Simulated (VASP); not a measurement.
VASP runs on ZnS (wurtzite) share one base input (PBE GGA, plane waves, VASP's PBE PAW potentials (set 64)) and change the settings named in each case.

### KPOINTS
```
Automatic mesh
0
Gamma
6 6 3
0 0 0
```

POSCAR:
```
ZnS
1
    1.9100000000    -3.3082170000     0.0000000000
    1.9100000000     3.3082170000     0.0000000000
    0.0000000000     0.0000000000     6.2600000000
Zn S
2 2
Direct
  0.6666670000   0.3333330000   0.5000000000
  0.3333330000   0.6666670000   0.0000000000
  0.6666670000   0.3333330000   0.8750000000
  0.3333330000   0.6666670000   0.3750000000
```

**INCAR**
```
# general
SYSTEM  = ZnS
PREC    = Accurate
ENCUT   = 400   # plane-wave cut-off (eV)
LREAL   = .FALSE.
LASPH   = .TRUE.   # aspherical one-centre terms

# electronic loop
EDIFF   = 1E-6   # SCF stop (eV)
NELM    = 100   # most electronic steps
ALGO    = Normal
LMAXMIX = 4   # l cut-off of mixed one-centre charges

# smearing
ISMEAR  = 0
SIGMA   = 0.05

# functional
GGA     = PE   # PBE

# ions
ISIF    = 2

# output
LWAVE   = .FALSE.
LCHARG  = .FALSE.
```

POTCAR, in this order: Zn S (PBE.64 set). Program: vasp_std.

```csv
change,E(σ→0) (eV/atom),−TS (eV)
base run,-3.4192,0.0000
NELECT = 35.5,-3.6343,-0.0029
NELECT = 35.9,-3.4687,-0.0020
NELECT = 35.98,-3.4297,-0.0006
NELECT = 36.02,(withheld),-0.0001
NELECT = 36.1,(withheld),-0.0027
NELECT = 36.5,-2.7460,-0.0027
```

### Question
What belongs in the gaps?

### Answer

- NELECT = 36.02, E(σ→0) (eV/atom): -3.3975
- NELECT = 36.1, E(σ→0) (eV/atom): -3.2907

Charged cells carry a uniform compensating background, and their energies depend on the zero chosen for the average potential, so they don't show which charge is more stable. The −TS values of the charged cells hang on the 6 × 6 × 3 mesh, which is coarse for so few carriers at the band edges.

Left out are runs that ran out of time, are held back, or changed the cell or the kind of run, fixed moments of cells without a moment, rows past the twelfth, gaps on odd meshes, pressures of charged cells and columns that move by less than the noise.

The compound is ZnS in the wurtzite structure, the high-temperature form. The cell was not relaxed at this level.
